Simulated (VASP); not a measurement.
NaI (rock salt), at 1.04 of the tabulated volume:

```
CELL_PARAMETERS angstrom
      0.00000     3.27757     3.27757
      3.27757     0.00000     3.27757
      3.27757     3.27757     0.00000
ATOMIC_POSITIONS crystal
  Na 0.00000 0.00000 0.00000
  I  0.50000 0.50000 0.50000
```

The lowest empty band near Γ, direction [111], from mBJ (TB09) with spin-orbit coupling in VASP (PAW); its two spin partners are averaged. The gap over the points computed is 5.11 eV, and the next band on that side lies 3.28 eV away at the edge.

Run with 400 eV cut-off, 8×8×8 Γ-centred mesh, Gaussian smearing of 0.050 eV, potentials Na_pv I.

```csv
distance from the edge in k (1/Å),distance in energy (meV)
0.018,3.4
0.025,6.7
0.035,13.0
0.050,26.5
0.070,51.5
```

Fit E(1 + αE) = ħ²k²/2m* (ħ²/2m0 = 3.810 eV Å²) and predict the row at 0.095 1/Å.

The rows don't resolve α, so a parabola serves: the electron mass is m* = 0.362 m0, and so 95.1 meV. The run gave 93.6 meV, -1.5 meV from the fit.

Left out are points under 3 meV from the edge, since the levels carry 0.1 meV, and points farther than half the way to the next band.

The compound is NaI in the rock salt structure. The cell was not relaxed at this level.
